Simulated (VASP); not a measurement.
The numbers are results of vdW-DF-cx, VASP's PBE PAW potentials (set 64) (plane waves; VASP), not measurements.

A VASP calculation is set up with these files.

### POSCAR
```
KF
1.0
  0.0000000000   2.6750000000   2.6750000000
  2.6750000000   0.0000000000   2.6750000000
  2.6750000000   2.6750000000   0.0000000000
K F
1 1
direct
  0.0000000000   0.0000000000   0.0000000000
  0.5000000000   0.5000000000   0.5000000000
```

**KPOINTS**
```
Automatic mesh
0
G
8 8 8
0 0 0
```

### INCAR
```
AGGAC = 0.0
ALGO = Normal
EDIFF = 1E-6
EDIFFG = -0.01
ENCUT = 520
GGA = CX
IBRION = 2
ISIF = 3
ISMEAR = 0
LASPH = .True.
LCHARG = .False.
LREAL = .False.
LUSE_VDW = .True.
LWAVE = .False.
NELM = 100
NSW = 60
PREC = Accurate
SIGMA = 0.05
SYSTEM = KF
```

POTCAR, in this order: K_sv F (PBE.64 set). Program: vasp_std.

What VASP printed:

### OSZICAR
```
       N       E                     dE             d eps       ncg     rms          rms(c)
DAV:   1     0.120405245851E+03    0.12041E+03   -0.84843E+03   696   0.130E+03
DAV:   2    -0.607209859351E+00   -0.12101E+03   -0.11139E+03   916   0.327E+02
DAV:   3    -0.523960522654E+01   -0.46324E+01   -0.46118E+01   884   0.605E+01
DAV:   4    -0.537047058557E+01   -0.13087E+00   -0.13080E+00  1052   0.849E+00
DAV:   5    -0.537149705479E+01   -0.10265E-02   -0.10265E-02   892   0.920E-01    0.613E+00
DAV:   6    -0.420607190685E+01    0.11654E+01   -0.40412E+00   748   0.180E+01    0.387E+00
DAV:   7    -0.418818577502E+01    0.17886E-01   -0.12351E-01   952   0.319E+00    0.236E+00
DAV:   8    -0.420070257172E+01   -0.12517E-01   -0.68615E-02   736   0.304E+00    0.232E-01
DAV:   9    -0.420371002961E+01   -0.30075E-02   -0.90097E-03   868   0.802E-01    0.150E-01
DAV:  10    -0.420479857122E+01   -0.10885E-02   -0.15858E-03   748   0.400E-01    0.854E-02
DAV:  11    -0.420517477289E+01   -0.37620E-03   -0.86491E-04   740   0.247E-01    0.198E-02
DAV:  12    -0.420517567459E+01   -0.90170E-06   -0.63858E-05   876   0.766E-02    0.716E-03
DAV:  13    -0.420517983287E+01   -0.41583E-05   -0.14512E-05   748   0.374E-02    0.382E-03
DAV:  14    -0.420517995451E+01   -0.12164E-06   -0.60451E-07   636   0.914E-03
   1 F= -.42051800E+01 E0= -.42051800E+01  d E =-.420518E+01
```

**OUTCAR**
```
------------------------ aborting loop because EDIFF is reached ----------------------------------------
  FORCE on cell =-STRESS in cart. coord.  units (eV):
  Direction    XX          YY          ZZ          XY          YZ          ZX
  --------------------------------------------------------------------------------------
  Total        0.0199617      0.0199617      0.0199617      0.0000000      0.0000000      0.0000000
  in kB        0.8354240      0.8354240      0.8354240      0.0000000      0.0000000      0.0000000
  external PRESSURE =       0.8354240 kB  Pullay stress =       0.0000000 kB
  volume of cell :       38.28
      direct lattice vectors                 reciprocal lattice vectors
     0.000000000  2.675000000  2.675000000    -0.186915888  0.186915888  0.186915888
     2.675000000  0.000000000  2.675000000     0.186915888 -0.186915888  0.186915888
     2.675000000  2.675000000  0.000000000     0.186915888  0.186915888 -0.186915888
  FREE ENERGIE OF THE ION-ELECTRON SYSTEM (eV)
  ---------------------------------------------------
  free  energy   TOTEN  =        -4.2051799545 eV

  energy  without entropy=       -4.2051799545  energy(sigma->0) =       -4.20517995

 reached required accuracy - stopping structural energy minimisation
```
(Selected blocks of OUTCAR.)

The compound is KF in the rock salt structure. The run was set to relax the cell, but it met its stopping criterion at the first step, so the lattice is still the starting one and a small pressure remains.
